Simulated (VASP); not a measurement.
These are PBEsol GGA, VASP's PBE PAW potentials (set 64) (plane waves; VASP 6.6.1) values and carry that method's errors.

VASP ran on this input.

**KPOINTS**
```
Automatic mesh
0
Gamma
8 8 5
0 0 0
```

File POSCAR:
```
ZnO
1
    1.5611302950    -2.7039574256     0.0000000000
    1.5611302950     2.7039574256     0.0000000000
    0.0000000000    -0.0000000000     5.0389751198
Zn O
2 2
Direct
  0.6666670000   0.3333330000   0.5015228998
  0.3333330000   0.6666670000   0.0015228998
  0.6666670000   0.3333330000   0.8804771002
  0.3333330000   0.6666670000   0.3804771002
```

**INCAR**
```
SYSTEM = ZnO
PREC = Accurate
ENCUT = 620
EDIFF = 1E-6
NELM = 100
ALGO = Normal
LREAL = .FALSE.
LASPH = .TRUE.
ISMEAR = 0
SIGMA = 0.05
GGA = PS
LMAXMIX = 4
LWAVE = .FALSE.
LCHARG = .FALSE.
IBRION = 2
ISIF = 3
NSW = 40
EDIFFG = -0.02
PSTRESS = 200
```

POTCAR, in this order: Zn O (PBE.64 set). Program: vasp_std.

Predict the energy per atom (σ→0), pressure.

```yaml
energy per atom (σ→0): -4.783 eV/atom
pressure: 19.74 GPa
```

**OSZICAR**
```
...
DAV:   8    -0.191799797027E+02   -0.45939E-02   -0.62695E-01  1992   0.825E+00    0.165E+00
DAV:   9    -0.191315088018E+02    0.48471E-01   -0.13987E-01  2140   0.712E+00    0.314E-01
DAV:  10    -0.191341144342E+02   -0.26056E-02   -0.44965E-02  1368   0.170E+00    0.155E-01
DAV:  11    -0.191338772408E+02    0.23719E-03   -0.19079E-03  1912   0.822E-01    0.377E-02
DAV:  12    -0.191339085990E+02   -0.31358E-04   -0.27458E-04  1538   0.311E-01    0.159E-02
DAV:  13    -0.191339096715E+02   -0.10725E-05   -0.17368E-05  1552   0.100E-01    0.664E-03
DAV:  14    -0.191339100810E+02   -0.40951E-06   -0.31990E-06  1324   0.203E-02
   1 F= -.13823469E+02 E0= -.13823469E+02  d E =-.138235E+02
```

The compound is ZnO in the wurtzite structure. It was relaxed first under an external pressure of 20 GPa.
